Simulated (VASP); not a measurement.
Here is the system:

```
CELL_PARAMETERS angstrom
      0.00000     3.59309     3.59309
      3.59309     0.00000     3.59309
      3.59309     3.59309     0.00000
ATOMIC_POSITIONS crystal
  K  0.00000 0.00000 0.00000
  I  0.50000 0.50000 0.50000
```

The numbers are results of PBE GGA, VASP's PBE PAW potentials (set 64) (plane waves; VASP 6.6.1), not measurements. Run with 480 eV cut-off, 6×6×6 Γ-centred mesh, Gaussian smearing of 0.050 eV, potentials K_sv I.

Unless said otherwise, spin-orbit coupling is left out, though it shifts the bands of the heavy elements here.

Each row applies one change to this cell, which was relaxed at other settings and keeps the small stress of the first row; at a fixed cut-off the stress holds a Pulay part, so it need not integrate to ΔE exactly. Stress is in GPa, positive when the cell is compressed; gaps are those on the k-mesh, and 0.00 means metallic.

```
change                                    ΔE (meV/atom)    σxx    σyy    σzz  largest shear component, with its sign (GPa)  gap (eV)
----------------------------------------  -------------  -----  -----  -----  --------------------------------------------  --------
none                                                0.0   0.00   0.00   0.00                                          0.00      3.85
uniaxial strain of +4.0 % along z                   4.4  -0.14  -0.14  -0.72                                          0.00      3.76
biaxial strain of -3.0 % in the xy plane            8.6   1.06   1.06   0.25                                          0.00      3.98
uniaxial strain of +1.5 % along y                   0.7  -0.05  -0.32  -0.05                                          0.00      3.82
isotropic strain of +0.5 %                          0.3  -0.15  -0.15  -0.15                                          0.00      3.82
isotropic strain of -4.0 %                         26.4   1.75   1.75   1.75                                          0.00      4.14
shear strain γ_xy = +4.0 %                          0.9   0.00   0.00   0.00                                         -0.15      3.79
isotropic strain of -2.0 %                          6.3   0.75   0.75   0.75                                          0.00      3.99
```

Failed runs are left out, and for metals the shear rows, which the mesh's noise covers.

The compound is KI in the rock salt structure.
